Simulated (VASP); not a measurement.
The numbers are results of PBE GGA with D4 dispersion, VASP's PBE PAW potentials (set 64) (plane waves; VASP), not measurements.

The input files of a VASP run:

File KPOINTS:
```
Automatic mesh
0
Gamma
10 10 6
0 0 0
```

INCAR:
```
SYSTEM = MnAs
PREC = Accurate
ENCUT = 520
EDIFF = 1E-7
NELM = 100
ALGO = Normal
LREAL = .FALSE.
LASPH = .TRUE.
ISMEAR = 1
SIGMA = 0.1
GGA = PE
IVDW = 13
LMAXMIX = 4
ISPIN = 2
MAGMOM = 2.8 2.8 -0.1 -0.1
LORBIT = 10
LWAVE = .FALSE.
LCHARG = .FALSE.
ISIF = 4
IBRION = 2
NSW = 30
EDIFFG = -0.01
```

File POSCAR:
```
MnAs
1
    1.8368502835    -3.1815175537     0.0000000000
    1.8368502835     3.1815175537     0.0000000000
    0.0000000000     0.0000000000     5.5432398982
Mn As
2 2
Direct
  1.0000000000   0.0000000000   0.5000000000
  1.0000000000   0.0000000000   0.0000000000
  0.3333330000   0.6666670000   0.2500000000
  0.6666670000   0.3333330000   0.7500000000
```

POTCAR, in this order: Mn_pv As (PBE.64 set). Program: vasp_std.

The resulting files:

**OSZICAR**
```
       N       E                     dE             d eps       ncg     rms          rms(c)
DAV:   1     0.342808950840E+03    0.34281E+03   -0.19752E+04  5840   0.155E+03
DAV:   2    -0.104543279414E+02   -0.35326E+03   -0.34135E+03  5665   0.431E+02
DAV:   3    -0.305220640033E+02   -0.20068E+02   -0.19455E+02  6709   0.109E+02
DAV:   4    -0.309846278894E+02   -0.46256E+00   -0.45999E+00  6070   0.155E+01
DAV:   5    -0.309906879030E+02   -0.60600E-02   -0.60584E-02  6533   0.209E+00    0.175E+01
DAV:   6    -0.324380308294E+02   -0.14473E+01   -0.44424E+01  5855   0.671E+01    0.224E+01
DAV:   7    -0.281435795639E+02    0.42945E+01   -0.17979E+01  5707   0.470E+01    0.536E+00
DAV:   8    -0.282708871055E+02   -0.12731E+00   -0.11954E+00  5778   0.578E+00    0.309E+00
DAV:   9    -0.282655863072E+02    0.53008E-02   -0.20662E-01  5949   0.384E+00    0.123E+00
DAV:  10    -0.282679704568E+02   -0.23841E-02   -0.24164E-02  5952   0.105E+00    0.723E-01
DAV:  11    -0.282685094138E+02   -0.53896E-03   -0.55067E-03  6164   0.645E-01    0.261E-01
DAV:  12    -0.282686603102E+02   -0.15090E-03   -0.89825E-04  6542   0.251E-01    0.691E-02
DAV:  13    -0.282686741271E+02   -0.13817E-04   -0.12335E-04  6496   0.725E-02    0.192E-02
DAV:  14    -0.282686734340E+02    0.69314E-06   -0.20044E-05  6009   0.362E-02    0.903E-03
DAV:  15    -0.282686709888E+02    0.24452E-05   -0.24153E-06  5804   0.120E-02    0.384E-03
DAV:  16    -0.282686699582E+02    0.10305E-05   -0.30814E-07  4902   0.375E-03    0.165E-03
DAV:  17    -0.282686698921E+02    0.66163E-07   -0.55141E-08  2878   0.202E-03
   1 F= -.29933469E+02 E0= -.29933551E+02  d E =-.299335E+02  mag=     5.8186
       N       E                     dE             d eps       ncg     rms          rms(c)
DAV:   1    -0.282703279652E+02   -0.16580E-02   -0.43557E-02  5699   0.162E+00    0.285E-01
DAV:   2    -0.282692828624E+02    0.10451E-02   -0.19792E-03  6272   0.475E-01    0.163E-01
DAV:   3    -0.282691153409E+02    0.16752E-03   -0.10193E-03  5963   0.363E-01    0.127E-01
DAV:   4    -0.282689861888E+02    0.12915E-03   -0.32535E-04  6221   0.187E-01    0.346E-02
DAV:   5    -0.282689820794E+02    0.41094E-05   -0.21219E-05  5748   0.345E-02    0.136E-02
DAV:   6    -0.282689837913E+02   -0.17119E-05   -0.22596E-06  6612   0.137E-02    0.580E-03
DAV:   7    -0.282689866132E+02   -0.28219E-05   -0.57256E-07  5036   0.742E-03    0.275E-03
DAV:   8    -0.282689868308E+02   -0.21759E-06   -0.56716E-08  2837   0.269E-03    0.801E-04
DAV:   9    -0.282689867329E+02    0.97862E-07   -0.12690E-08  2820   0.111E-03
   2 F= -.29933791E+02 E0= -.29933865E+02  d E =-.322209E-03  mag=     5.8225
       N       E                     dE             d eps       ncg     rms          rms(c)
DAV:   1    -0.282710465187E+02   -0.20597E-02   -0.64026E-02  5698   0.196E+00    0.346E-01
DAV:   2    -0.282695106372E+02    0.15359E-02   -0.29258E-03  6264   0.578E-01    0.197E-01
DAV:   3    -0.282692554497E+02    0.25519E-03   -0.14984E-03  5951   0.441E-01    0.154E-01
DAV:   4    -0.282690668823E+02    0.18857E-03   -0.47468E-04  6202   0.225E-01    0.418E-02
DAV:   5    -0.282690618531E+02    0.50292E-05   -0.30875E-05  5759   0.416E-02    0.166E-02
DAV:   6    -0.282690636920E+02   -0.18389E-05   -0.35270E-06  6601   0.169E-02    0.701E-03
DAV:   7    -0.282690672346E+02   -0.35426E-05   -0.87624E-07  5640   0.909E-03    0.332E-03
DAV:   8    -0.282690675027E+02   -0.26805E-06   -0.74751E-08  2966   0.297E-03    0.996E-04
DAV:   9    -0.282690673729E+02    0.12975E-06   -0.17750E-08  2821   0.122E-03    0.517E-04
DAV:  10    -0.282690673420E+02    0.30901E-07   -0.52184E-09  2811   0.681E-04
   3 F= -.29933877E+02 E0= -.29933939E+02  d E =-.408602E-03  mag=     5.8275
```

### OUTCAR
```
------------------------ aborting loop because EDIFF is reached ----------------------------------------
  Edisp (eV):   -1.66481
  FORCE on cell =-STRESS in cart. coord.  units (eV):
  Direction    XX          YY          ZZ          XY          YZ          ZX
  --------------------------------------------------------------------------------------
  Total      -1.94941    -1.94941    -1.94705    -0.00000    -0.00000    -0.00000
  in kB     -48.20725   -48.20724   -48.14876    -0.00000    -0.00000    -0.00000
  external pressure =      -48.19 kB  Pullay stress =        0.00 kB
  volume of cell :       64.79
      direct lattice vectors                 reciprocal lattice vectors
     1.840571052 -3.187962159 -0.000000000     0.271654821 -0.156840005  0.000000000
     1.840571052  3.187962159  0.000000000     0.271654821  0.156840005  0.000000000
    -0.000000000 -0.000000000  5.520850827     0.000000000 -0.000000000  0.181131502
 POSITION                                       TOTAL-FORCE (eV/Angst)
 -----------------------------------------------------------------------------------
     -0.00000     -0.00000      2.76043        -0.000000      0.000000     -0.000000
      0.00000      0.00000      0.00000        -0.000000     -0.000000     -0.000000
      1.84057      1.06266      1.38021        -0.000000     -0.000000      0.000000
      1.84057     -1.06266      4.14064         0.000000      0.000000     -0.000000
 -----------------------------------------------------------------------------------
    total drift:                                0.000000      0.000000      0.000000
  FREE ENERGIE OF THE ION-ELECTRON SYSTEM (eV)
  ---------------------------------------------------
  free  energy   TOTEN  =       -29.9338771523 eV

  energy  without entropy=      -29.9340623176  energy(sigma->0) =      -29.93393887

 total charge

# of ion       s       p       d       tot
------------------------------------------
    1        0.289   6.261   5.099  11.649
    2        0.289   6.261   5.099  11.649
    3        1.219   1.527   0.058   2.804
    4        1.219   1.527   0.058   2.804
--------------------------------------------------
tot          3.016  15.575  10.314  28.906

 magnetization (x)

# of ion       s       p       d       tot
------------------------------------------
    1        0.032   0.024   2.930   2.986
    2        0.032   0.024   2.930   2.986
    3        0.003  -0.133   0.007  -0.123
    4        0.003  -0.133   0.007  -0.123
--------------------------------------------------
tot          0.071  -0.218   5.874   5.727

 reached required accuracy - stopping structural energy minimisation
```
(Selected blocks of OUTCAR.)

**CONTCAR**
```
MnAs
   1.00000000000000
     1.8405710515330989   -3.1879621593030367   -0.0000000000000000
     1.8405710515330989    3.1879621593030367    0.0000000000000000
    -0.0000000000000000   -0.0000000000000000    5.5208508271635708
  Mn              As
     2     2
Direct
     0.0000000000000000    0.0000000000000000    0.5000000000000000
     0.0000000000000000    0.0000000000000000    0.0000000000000000
     0.3333330000000032    0.6666669999999968    0.2500000000000000
     0.6666669999999968    0.3333330000000032    0.7500000000000000
```

The compound is MnAs in the NiAs type structure. This cell is one point of a volume scan, at 1.06 of the reference volume. Symmetry was kept, so distortions that lower it aren't found.
